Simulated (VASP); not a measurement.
All values below come from revTPSS meta-GGA, VASP's PBE PAW potentials (set 64) (plane waves; VASP 6.6.1).

Input for VASP

### KPOINTS
```
Automatic mesh
0
Gamma
7 7 7
0 0 0
```

### INCAR
```
# general
SYSTEM  = CdF2
PREC    = Accurate
ENCUT   = 520   # plane-wave cut-off (eV)
LREAL   = F
LASPH   = T   # aspherical one-centre terms

# electronic loop
EDIFF   = 1E-6
NELM    = 100   # most electronic steps
ALGO    = Normal   # blocked Davidson
LMAXMIX = 4
LMIXTAU = T

# smearing
ISMEAR  = 0   # Gaussian
SIGMA   = 0.05

# functional
METAGGA = RTPSS

# ions
IBRION  = 2   # conjugate gradients
NSW     = 60   # most ionic steps
ISIF    = 3   # ions, shape and volume
EDIFFG  = -0.02   # ionic stop

# output
LWAVE   = F
LCHARG  = F
```

**POSCAR**
```
CdF2
1
    0.0000000000     2.6950000000     2.6950000000
    2.6950000000     0.0000000000     2.6950000000
    2.6950000000     2.6950000000     0.0000000000
Cd F
1 2
Direct
  0.0000000000   0.0000000000   0.0000000000
  0.2500000000   0.2500000000   0.2500000000
  0.7500000000   0.7500000000   0.7500000000
```

POTCAR, in this order: Cd F (PBE.64 set). Program: vasp_std.

The resulting files:

File OSZICAR:
```
       N       E                     dE             d eps       ncg     rms          rms(c)
DAV:   1     0.239049667780E+03    0.23905E+03   -0.15592E+04   696   0.156E+03
DAV:   2     0.253649387723E+02   -0.21368E+03   -0.20815E+03   809   0.423E+02
DAV:   3     0.160697843097E+02   -0.92952E+01   -0.92792E+01   719   0.102E+02
DAV:   4     0.160209430162E+02   -0.48841E-01   -0.48833E-01   812   0.724E+00
DAV:   5     0.160207563980E+02   -0.18662E-03   -0.18662E-03   746   0.371E-01    0.151E+01
DAV:   6     0.209080440867E+01   -0.13930E+02   -0.18745E+02   684   0.192E+02    0.133E+01
DAV:   7     0.199049102867E+01   -0.10031E+00   -0.14545E+00   684   0.218E+01    0.103E+01
DAV:   8     0.295314062155E+01    0.96265E+00   -0.12144E+01   693   0.484E+01    0.506E+00
DAV:   9     0.200207994657E+01   -0.95106E+00   -0.29006E+00   680   0.253E+01    0.127E+00
DAV:  10     0.240141234520E+01    0.39933E+00   -0.12694E+00   728   0.182E+01    0.165E+00
DAV:  11     0.248410004291E+01    0.82688E-01   -0.28769E-01   680   0.618E+00    0.712E-01
DAV:  12     0.246927046384E+01   -0.14830E-01   -0.18187E-02   696   0.145E+00    0.347E-01
DAV:  13     0.247983909784E+01    0.10569E-01   -0.25418E-02   725   0.207E+00    0.268E-01
DAV:  14     0.246925442946E+01   -0.10585E-01   -0.44025E-03   682   0.970E-01    0.986E-02
DAV:  15     0.246902415433E+01   -0.23028E-03   -0.34596E-03   693   0.539E-01    0.831E-02
DAV:  16     0.246892515479E+01   -0.99000E-04   -0.38068E-04   700   0.199E-01    0.391E-02
DAV:  17     0.246886627458E+01   -0.58880E-04   -0.41299E-05   688   0.910E-02    0.200E-02
DAV:  18     0.246885201514E+01   -0.14259E-04   -0.13579E-05   693   0.416E-02    0.142E-02
DAV:  19     0.246884416144E+01   -0.78537E-05   -0.17186E-05   701   0.473E-02    0.163E-03
DAV:  20     0.246884513716E+01    0.97571E-06   -0.67918E-07   479   0.109E-02
   1 F= 0.24688451E+01 E0= 0.24688451E+01  d E =0.246885E+01
       N       E                     dE             d eps       ncg     rms          rms(c)
DAV:   1     0.233967204555E+01   -0.12917E+00   -0.31466E+00   684   0.217E+01    0.299E+00
DAV:   2     0.246588569379E+01    0.12621E+00   -0.50320E-01   692   0.673E+00    0.684E-01
DAV:   3     0.246604695979E+01    0.16127E-03   -0.31034E-02   680   0.335E+00    0.762E-01
DAV:   4     0.246624817662E+01    0.20122E-03   -0.40794E-03   683   0.807E-01    0.509E-01
DAV:   5     0.247485855971E+01    0.86104E-02   -0.44812E-03   696   0.770E-01    0.903E-02
DAV:   6     0.246617098771E+01   -0.86876E-02   -0.37703E-03   680   0.674E-01    0.614E-02
DAV:   7     0.246560187843E+01   -0.56911E-03   -0.25803E-04   692   0.176E-01    0.119E-02
DAV:   8     0.246560527615E+01    0.33977E-05   -0.32935E-05   689   0.716E-02    0.415E-03
DAV:   9     0.246559176714E+01   -0.13509E-04   -0.92184E-06   754   0.391E-02    0.360E-03
DAV:  10     0.246558402804E+01   -0.77391E-05   -0.12434E-06   513   0.139E-02    0.359E-03
DAV:  11     0.246558417533E+01    0.14728E-06   -0.74319E-07   541   0.978E-03
   2 F= 0.24655842E+01 E0= 0.24655842E+01  d E =-.326096E-02
       N       E                     dE             d eps       ncg     rms          rms(c)
DAV:   1     0.245369171844E+01   -0.11892E-01   -0.27657E-01   684   0.637E+00    0.879E-01
DAV:   2     0.246512910669E+01    0.11437E-01   -0.45168E-02   693   0.201E+00    0.197E-01
DAV:   3     0.246502968450E+01   -0.99422E-04   -0.27269E-03   680   0.105E+00    0.209E-01
DAV:   4     0.246503663888E+01    0.69544E-05   -0.38163E-04   682   0.250E-01    0.141E-01
DAV:   5     0.246570022326E+01    0.66358E-03   -0.42876E-04   698   0.239E-01    0.233E-02
DAV:   6     0.246498729113E+01   -0.71293E-03   -0.38543E-04   680   0.215E-01    0.188E-02
DAV:   7     0.246491440120E+01   -0.72890E-04   -0.26630E-05   690   0.563E-02    0.366E-03
DAV:   8     0.246491290804E+01   -0.14932E-05   -0.34067E-06   697   0.231E-02    0.142E-03
DAV:   9     0.246490964194E+01   -0.32661E-05   -0.73753E-07   543   0.121E-02    0.136E-03
DAV:  10     0.246491021955E+01    0.57761E-06   -0.89324E-08   340   0.376E-03
   3 F= 0.24649102E+01 E0= 0.24649102E+01  d E =-.393492E-02
```

**OUTCAR**
```
------------------------ aborting loop because EDIFF is reached ----------------------------------------
  FORCE on cell =-STRESS in cart. coord.  units (eV):
  Direction    XX          YY          ZZ          XY          YZ          ZX
  --------------------------------------------------------------------------------------
  Total        0.0005097      0.0005097      0.0005097     -0.0000000      0.0000000      0.0000000
  in kB        0.0205230      0.0205230      0.0205230     -0.0000000      0.0000000      0.0000000
  external PRESSURE =       0.0205230 kB  Pullay stress =       0.0000000 kB
  volume of cell :       39.79
      direct lattice vectors                 reciprocal lattice vectors
     0.000000000  2.709750511  2.709750511    -0.184518832  0.184518832  0.184518832
     2.709750511 -0.000000000  2.709750511     0.184518832 -0.184518832  0.184518832
     2.709750511  2.709750511  0.000000000     0.184518832  0.184518832 -0.184518832
 POSITION                                       TOTAL-FORCE (eV/Angst)
 -----------------------------------------------------------------------------------
      0.00000     -0.00000      0.00000        -0.000000     -0.000000     -0.000000
      1.35488      1.35488      1.35488        -0.000000     -0.000000      0.000000
      4.06463      4.06463      4.06463         0.000000      0.000000      0.000000
 -----------------------------------------------------------------------------------
    total drift:                               -0.000000      0.000000      0.000000
  FREE ENERGIE OF THE ION-ELECTRON SYSTEM (eV)
  ---------------------------------------------------
  free  energy   TOTEN  =         2.4649102196 eV

  energy  without entropy=        2.4649102196  energy(sigma->0) =        2.46491022

 reached required accuracy - stopping structural energy minimisation
```
(Selected blocks of OUTCAR.)

**CONTCAR**
```
CdF2
   1.00000000000000
     0.0000000000000000    2.7097505111533047    2.7097505111533047
     2.7097505111533047   -0.0000000000000000    2.7097505111533047
     2.7097505111533047    2.7097505111533047    0.0000000000000000
  Cd              F
     1     2
Direct
     0.0000000000000000    0.0000000000000000    0.0000000000000000
     0.2500000000000000    0.2500000000000000    0.2500000000000000
     0.7500000000000000    0.7500000000000000    0.7500000000000000
```

The compound is CdF2 in the fluorite structure. This run relaxes it. Symmetry was kept, so distortions that lower it aren't found. The start is a generated cell with a cubic lattice constant of 5.39 Å, not yet relaxed at this level.
